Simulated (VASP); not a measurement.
OSZICAR of a VASP run on WCl$_{6}$ (space group R-3):

File OSZICAR:
```
       N       E                     dE             d eps       ncg     rms          rms(c)
DAV:   1     0.374237542937E+03    0.37424E+03   -0.20057E+04  1036   0.103E+03
DAV:   2    -0.948210851421E+01   -0.38372E+03   -0.37842E+03  1238   0.287E+02
DAV:   3    -0.351429548210E+02   -0.25661E+02   -0.25572E+02  1079   0.795E+01
DAV:   4    -0.355360161505E+02   -0.39306E+00   -0.39231E+00  1136   0.114E+01
DAV:   5    -0.355437074520E+02   -0.76913E-02   -0.76830E-02  1136   0.157E+00    0.341E+01
DAV:   6    -0.319213702760E+02    0.36223E+01   -0.10843E+01  1027   0.256E+01    0.137E+01
DAV:   7    -0.316239995806E+02    0.29737E+00   -0.23788E+00  1021   0.106E+01    0.804E+00
DAV:   8    -0.314891593402E+02    0.13484E+00   -0.32606E-01  1144   0.443E+00    0.187E+00
DAV:   9    -0.314874641176E+02    0.16952E-02   -0.27072E-02  1080   0.914E-01    0.737E-01
DAV:  10    -0.314861357180E+02    0.13284E-02   -0.39922E-03  1088   0.373E-01    0.549E-01
DAV:  11    -0.314861120550E+02    0.23663E-04   -0.10617E-03  1042   0.170E-01    0.117E-01
DAV:  12    -0.314860434895E+02    0.68565E-04   -0.92723E-05  1017   0.768E-02    0.316E-02
DAV:  13    -0.314860539448E+02   -0.10455E-04   -0.22029E-05  1108   0.250E-02    0.156E-02
DAV:  14    -0.314860542210E+02   -0.27627E-06   -0.72224E-07   611   0.484E-03
   1 F= -.31486054E+02 E0= -.31486054E+02  d E =-.301269E-34
```

**Question.** Which electronic solver shows in the log?

**Answer.** It is blocked Davidson (ALGO = Normal, or the opening steps of other solvers). The INCAR had ALGO = Normal.

**Question.** Can the final energy be trusted as converged?

**Answer.** Self-consistency was reached. It stopped with EDIFF = 1E-6, NELM = 100 (PBEsol GGA, plane waves, VASP's PBE PAW potentials (set 64)).

The structure comes from a measured WCl6 entry of the Crystallography Open Database, whose conditions weren't checked. The cell was not relaxed at this level.
